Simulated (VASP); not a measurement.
# NaNF6 (R-3) in VASP: single point with PBEsol

Aim: the single point of NaNF6 with PBEsol.

Program: VASP 6.6.1. These are calculated values, not measurements. Logs are shortened: lines on timing, memory, paths and dates and some standing lists are left out, and cuts for length are marked.

### 1 The cell of the first run

It takes space group R-3 (No. 148, trigonal). The conventional cell has a = 4.921 Å, b = 4.921 Å, c = 13.262 Å, α = 90.00°, β = 90.00°, γ = 120.00°. Within 3.2 Å of Na (site symmetry -3) lie 12 F at 2.46 to 3.15 Å. N (site symmetry -3) has 6 F at 1.56 Å within 2.1 Å. Within 2.1 Å of F (site symmetry 1) lie 1 N at 1.56 Å.

### 2 Single point, PBEsol

The input, INCAR:

```
ALGO = Normal
EDIFF = 1E-6
ENCUT = 520
GGA = PS
ISIF = 2
ISMEAR = 0
LASPH = True
LCHARG = False
LREAL = False
LWAVE = False
NBANDS = 37
NELM = 80
PREC = Accurate
SIGMA = 0.01
```

The input, KPOINTS:

```
k-points
0
Gamma
  6 6 6
```

The input, POSCAR:

```
NaNF6
1.0
    2.4603754237      1.4204984132      4.4207483146
   -2.4603754237      1.4204984132      4.4207483146
    0.0000000000     -2.8409968264      4.4207483146
Na N F
1 1 6
Direct
    0.5000000000      0.5000000000      0.5000000000
    0.0000000000      0.0000000000      0.0000000000
    0.3526221298      0.8457497619      0.0050869055
    0.8457497619      0.0050869055      0.3526221298
    0.6473778702      0.1542502381      0.9949130945
    0.1542502381      0.9949130945      0.6473778702
    0.9949130945      0.6473778702      0.1542502381
    0.0050869055      0.3526221298      0.8457497619
```

Potentials or basis: VASP PAW PBE potentials, release 64 (Na_pv, N, F).

Run with:

```console
> cat potpaw_PBE.64/Na_pv/POTCAR potpaw_PBE.64/N/POTCAR potpaw_PBE.64/F/POTCAR > POTCAR
> mpirun -np 1 vasp_std > vasp.out
```

OUTCAR:

```text
EDIFF = 1E-6
   ENCUT = 520
   GGA = PS
   ISIF = 2
   ISMEAR = 0
   LASPH = True
   LREAL = False
   NELM = 80
   PREC = Accurate

 ion  position               nearest neighbor table
   1  0.500  0.500  0.500-
   2  0.000  0.000  0.000-   3 1.56   5 1.56   7 1.56   8 1.56   4 1.56   6 1.56
   3  0.353  0.846  0.005-   2 1.56
   4  0.846  0.005  0.353-   2 1.56
   5  0.647  0.154  0.995-   2 1.56
   6  0.154  0.995  0.647-   2 1.56
   7  0.995  0.647  0.154-   2 1.56
   8  0.005  0.353  0.846-   2 1.56

  LATTYP: Found a trigonal (rhomboedric) cell.
 ALAT       =     5.2549289842
 COS(alpha) =     0.5615712214

  Lattice vectors:

 A1 = (   2.4603754237,   1.4204984132,   4.4207483146)
 A2 = (  -2.4603754237,   1.4204984132,   4.4207483146)
 A3 = (   0.0000000000,  -2.8409968264,   4.4207483146)

Analysis of symmetry for initial positions (statically):
=====================================================================
 Subroutine PRICEL returns:
 Original cell was already a primitive cell.

 Routine SETGRP: Setting up the symmetry group for a
 trigonal (rhombohedral) supercell.

 Subroutine GETGRP returns: Found  6 space group operations
 (whereof  6 operations were pure point group operations)
 out of a pool of 12 trial point group operations.

The static configuration has the point symmetry S_6 .

Analysis of symmetry for dynamics (positions and initial velocities):
=====================================================================
 Subroutine PRICEL returns:
 Original cell was already a primitive cell.

 Routine SETGRP: Setting up the symmetry group for a
 trigonal (rhombohedral) supercell.

 Subroutine GETGRP returns: Found  6 space group operations
 (whereof  6 operations were pure point group operations)
 out of a pool of 12 trial point group operations.

The dynamic configuration has the point symmetry S_6 .

 Subroutine INISYM returns: Found  6 space group operations
 (whereof  6 operations are pure point group operations),
 and found     1 'primitive' translations

----------------------------------------------------------------------------------------

                                     Primitive cell

  volume of cell :      92.7020

  direct lattice vectors                    reciprocal lattice vectors
     2.460375424  1.420498413  4.420748315     0.203221019  0.117329710  0.075402016
    -2.460375424  1.420498413  4.420748315    -0.203221019  0.117329710  0.075402016
     0.000000000 -2.840996826  4.420748315     0.000000000 -0.234659420  0.075402016

  length of vectors
     5.254928984  5.254928984  5.254928984     0.246476180  0.246476180  0.246476180

  position of ions in fractional coordinates (direct lattice)
     0.500000000  0.500000000  0.500000000
     0.000000000  0.000000000  0.000000000
     0.352622130  0.845749762  0.005086906
     0.845749762  0.005086906  0.352622130
     0.647377870  0.154250238  0.994913094
     0.154250238  0.994913094  0.647377870
     0.994913094  0.647377870  0.154250238
     0.005086906  0.352622130  0.845749762

  ion indices of the primitive-cell ions
   primitive index   ion index
                 1           1
                 2           2
                 3           3
                 4           4
                 5           5
                 6           6
                 7           7
                 8           8

----------------------------------------------------------------------------------------

 KPOINTS: k-points

Automatic generation of k-mesh.
 Grid dimensions read from file:
 generate k-points for:    6    6    6

 Generating k-lattice:

  Cartesian coordinates                     Fractional coordinates (reciprocal lattice)
     0.033870170  0.019554952  0.012567003     0.166666667 -0.000000000  0.000000000
    -0.033870170  0.019554952  0.012567003    -0.000000000  0.166666667  0.000000000
     0.000000000 -0.039109903  0.012567003     0.000000000  0.000000000  0.166666667

  Length of vectors
     0.041079363  0.041079363  0.041079363

  Shift w.r.t. Gamma in fractional coordinates (k-lattice)
     0.000000000  0.000000000  0.000000000

 Subroutine IBZKPT returns following result:
 ===========================================

 Found     40 irreducible k-points:

 Following reciprocal coordinates:
            Coordinates               Weight
  0.000000  0.000000  0.000000      1.000000
  0.166667 -0.000000  0.000000      6.000000
  0.333333 -0.000000  0.000000      6.000000
  0.500000 -0.000000 -0.000000      3.000000
  0.166667  0.166667  0.000000      6.000000
  0.333333  0.166667  0.000000      6.000000
[... 16 lines left out ...]
  0.333333  0.333333  0.166667      6.000000
  0.500000  0.333333  0.166667      6.000000
 [... further k-points ...]
   k-points           NKPTS =     40   k-points in BZ     NKDIM =     40   number of bands    NBANDS=     37
   number of dos      NEDOS =    301   number of ions     NIONS =      8
   total plane-waves  NPLWV =  64000
   dimension x,y,z NGX =    40 NGY =   40 NGZ =   40
   dimension x,y,z NGXF=    80 NGYF=   80 NGZF=   80
   ions per type =               1   1   6
   NGX,Y,Z   is equivalent  to a cutoff of  12.65, 12.65, 12.65 a.u.
   NGXF,Y,Z  is equivalent  to a cutoff of  25.31, 25.31, 25.31 a.u.
 SYSTEM =  unknown system
   PREC   = accura    normal or accurate (medium, high low for compatibility)
   ISTART =      0    job   : 0-new  1-cont  2-samecut
   ICHARG =      2    charge: 1-file 2-atom 10-const
   ISPIN  =      1    spin polarized calculation?
   LNONCOLLINEAR =      F non collinear calculations
   LSORBIT =      F    spin-orbit coupling
   LASPH  =      T    aspherical Exc in radial PAW
   ENCUT  =  520.0 eV  38.22 Ry    6.18 a.u.   9.77  9.77  9.77*2*pi/ulx,y,z
   NELM   =     80;   NELMIN=  2; NELMDL= -5     # of ELM steps
   EDIFF  = 0.1E-05   stopping-criterion for ELM
   LREAL  =      F    real-space projection
   EDIFFG = 0.1E-04   stopping-criterion for IOM
   NSW    =      0    number of steps for IOM
   IBRION =     -1    ionic relax: 0-MD 1-quasi-New 2-CG
   NFREE  =      0    steps in history (QN), initial steepest desc. (CG)
   ISIF   =      2    stress and relaxation
   ISYM   =      2    0-nonsym 1-usesym 2-fastsym
   POTIM  = 0.5000    time-step for ionic-motion
   TEBEG  =    0.0;   TEEND  =   0.0 temperature during run
   PSTRESS=    0.0 pullay stress
   NELECT =      54.0000    total number of electrons
   NUPDOWN=      -1.0000    fix difference up-down
   EMIN   =  10.00;   EMAX   =-10.00  energy-range for DOS
   EFERMI =   0.00;   METHOD = LEGACY
   ISMEAR =     0;   SIGMA  =   0.01  broadening in eV -4-tet -1-fermi 0-gaus
   EFERMI_NEDOS =   21; number of points for ismear=-14 and -15
   IALGO  =     38    algorithm
   IMIX   =      4    mixing-type and parameters
     AMIX     =   0.40;   BMIX     =  1.00
     AMIX_MAG =   1.60;   BMIX_MAG =  1.00
  volume/ion in A,a.u.               =      11.59        78.20
  Fermi-wavevector in a.u.,A,eV,Ry     =   1.367235  2.583699 25.433783  1.869330
  Thomas-Fermi vector in A             =   2.493305
   LORBIT       =      0    0 simple, 1 ext, 2 COOP (PROOUT), +10 PAW based schemes
   GGA     = PS    functional components
   LHFCALC =     F    Hartree Fock is set to
   AEXX    =    0.0000 exact exchange contribution
   IVDW    =     0    specifies the selected vdW correction
   LEPSILON=     F    determine dielectric tensor
   LRPA    =     F    only Hartree local field effects (RPA)
 non-spin polarized calculation
 Gauss-broadening in eV      SIGMA  =   0.01
  energy-cutoff  :      520.00
  volume of cell :       92.70
 maximum number of plane-waves:      2510
   NGX = 19   NGY = 19   NGZ = 19

 number of electron      53.9999991 magnetization

 Free energy of the ion-electron system (eV)
  ---------------------------------------------------
  ext. energy  EPLUGINS =         0.00000000
  ---------------------------------------------------
  free energy    TOTEN  =       -27.49126940 eV

  energy without entropy =      -27.49126940  energy(sigma->0) =      -27.49126940

 E-fermi :  -2.4261     XC(G=0):  -9.2466

 val. band max:       -2.4944535476   @ k =   0.5000   0.5000   0.5000
 cond. band min:      -0.4364284334   @ k =   0.0000   0.0000   0.0000
 fundamental gap:      2.0580251142
 Fermi energy:        -2.4260689263

 k-point     1 :       0.0000    0.0000    0.0000
  band No.  band energies     occupation
      1     -27.2139      2.00000
      2     -23.9337      2.00000
      3     -23.8697      2.00000
      4     -23.8697      2.00000
      5     -22.7061      2.00000
      6     -22.7061      2.00000
[... 29 lines left out ...]
     36      12.8479      0.00000
     37      13.4967      0.00000

 k-point     2 :       0.1667   -0.0000    0.0000
  band No.  band energies     occupation
      1     -27.1981      2.00000
      2     -23.9294      2.00000
      3     -23.9036      2.00000
      4     -23.8721      2.00000
      5     -22.7263      2.00000
      6     -22.7134      2.00000
[... 29 lines left out ...]
     36      12.7479      0.00000
     37      12.9490      0.00000

 k-point     3 :       0.3333   -0.0000    0.0000
  band No.  band energies     occupation
      1     -27.1659      2.00000
      2     -23.9836      2.00000
      3     -23.9096      2.00000
      4     -23.8755      2.00000
      5     -22.7638      2.00000
      6     -22.7282      2.00000
[... 29 lines left out ...]
     36      12.5429      0.00000
     37      12.9015      0.00000

 k-point     4 :       0.5000   -0.0000   -0.0000
  band No.  band energies     occupation
      1     -27.1496      2.00000
      2     -24.0204      2.00000
      3     -23.9047      2.00000
      4     -23.8758      2.00000
      5     -22.7817      2.00000
      6     -22.7359      2.00000
[... 29 lines left out ...]
     36      12.3971      0.00000
     37      12.9050      0.00000
[... 683 lines left out ...]
      1     -27.1653      2.00000
      2     -23.9654      2.00000
      3     -23.9186      2.00000
      4     -23.8990      2.00000
      5     -22.7533      2.00000
      6     -22.7111      2.00000
[... 29 lines left out ...]
     36      12.2467      0.00000
     37      13.1844      0.00000

 k-point    23 :       0.3333    0.3333    0.1667
  band No.  band energies     occupation
      1     -27.1723      2.00000
      2     -23.9943      2.00000
      3     -23.9179      2.00000
      4     -23.9092      2.00000
      5     -22.7147      2.00000
      6     -22.6697      2.00000
[... 29 lines left out ...]
     36      12.5500      0.00000
     37      13.3091      0.00000

 k-point    24 :       0.5000    0.3333    0.1667
  band No.  band energies     occupation
      1     -27.1489      2.00000
      2     -23.9979      2.00000
      3     -23.9643      2.00000
      4     -23.9182      2.00000
      5     -22.6970      2.00000
      6     -22.6887      2.00000
[... 29 lines left out ...]
     36      12.9376      0.00000
     37      13.2667      0.00000

 [... further k-points ...]

------------------------ aborting loop because EDIFF is reached ----------------------------------------

  FORCE on cell =-STRESS in cart. coord.  units (eV):
  Direction    XX          YY          ZZ          XY          YZ          ZX
  --------------------------------------------------------------------------------------
  -------------------------------------------------------------------------------------
  Total        0.0696886      0.0696886      0.0774562      0.0000005      0.0000000      0.0000000
  in kB        1.2044352      1.2044352      1.3386819      0.0000091      0.0000000      0.0000000
  external PRESSURE =       1.2491841 kB  Pullay stress =       0.0000000 kB

 VOLUME and BASIS-vectors are now :
 -----------------------------------------------------------------------------
  energy-cutoff  :      520.00
  volume of cell :       92.70
      direct lattice vectors                 reciprocal lattice vectors
     2.460375424  1.420498413  4.420748315     0.203221019  0.117329710  0.075402016
    -2.460375424  1.420498413  4.420748315    -0.203221019  0.117329710  0.075402016
     0.000000000 -2.840996826  4.420748315     0.000000000 -0.234659420  0.075402016

 POSITION                                       TOTAL-FORCE (eV/Angst)
 -----------------------------------------------------------------------------------
      0.00000      0.00000      6.63112         0.000000      0.000000      0.000000
      0.00000      0.00000      0.00000         0.000000      0.000000      0.000000
     -1.21328      1.68783      5.32019         0.100708      0.022031      0.074316
      2.06835      0.20681      5.32019        -0.031275     -0.098231      0.074316
      1.21328     -1.68783      7.94206        -0.100708     -0.022031     -0.074316
     -2.06835     -0.20681      7.94206         0.031275      0.098231     -0.074316
      0.85507      1.89465      7.94206         0.069433     -0.076200     -0.074316
     -0.85507     -1.89465      5.32019        -0.069433      0.076200      0.074316
 -----------------------------------------------------------------------------------
    total drift:                               -0.000000     -0.000000      0.000000

  FREE ENERGIE OF THE ION-ELECTRON SYSTEM (eV)
  ---------------------------------------------------
  free  energy   TOTEN  =       -27.4912693955 eV

  energy  without entropy=      -27.4912693955  energy(sigma->0) =      -27.49126940
```

It took 4.5 min on 1 thread of Intel Xeon Platinum 8259CL at 2.50GHz (Skylake/Cascade Lake), shared host; peak memory 0.28 GiB.

Results:

```
Free energy            : -27.4913 eV
Pressure               : 0.1 GPa
Largest force          : 0.127 eV/Å
Band gap on the k mesh : 2.06 eV (least direct gap 2.23 eV)
```

Forces in eV/Å, atoms in the order of the input:
```
Na   0.000  0.000  0.000
N    0.000  0.000  0.000
F    0.101  0.022  0.074
F   -0.031 -0.098  0.074
F   -0.101 -0.022 -0.074
F    0.031  0.098 -0.074
F    0.069 -0.076 -0.074
F   -0.069  0.076  0.074
```

Levels at points of the mesh, in eV from the valence-band top:
| k point | band 25 | band 26 | band 27 | band 28 | band 29 | band 30 |
| --- | --- | --- | --- | --- | --- | --- |
| (0.00, 0.00, 0.00) | -0.32 | -0.17 | -0.17 | 2.06 | 5.58 | 5.82 |
| (0.50, 0.00, 0.00) | -0.31 | -0.19 | -0.07 | 2.51 | 5.59 | 5.85 |
| (0.50, 0.50, 0.00) | -0.34 | -0.10 | -0.04 | 2.56 | 5.62 | 5.86 |
| (0.50, 0.50, 0.50) | -0.26 | 0.00 | 0.00 | 2.40 | 5.57 | 5.76 |

Caveat: the PAW data sets were made with another functional, which shifts forces and pressure a little. A k mesh can miss the band edges.
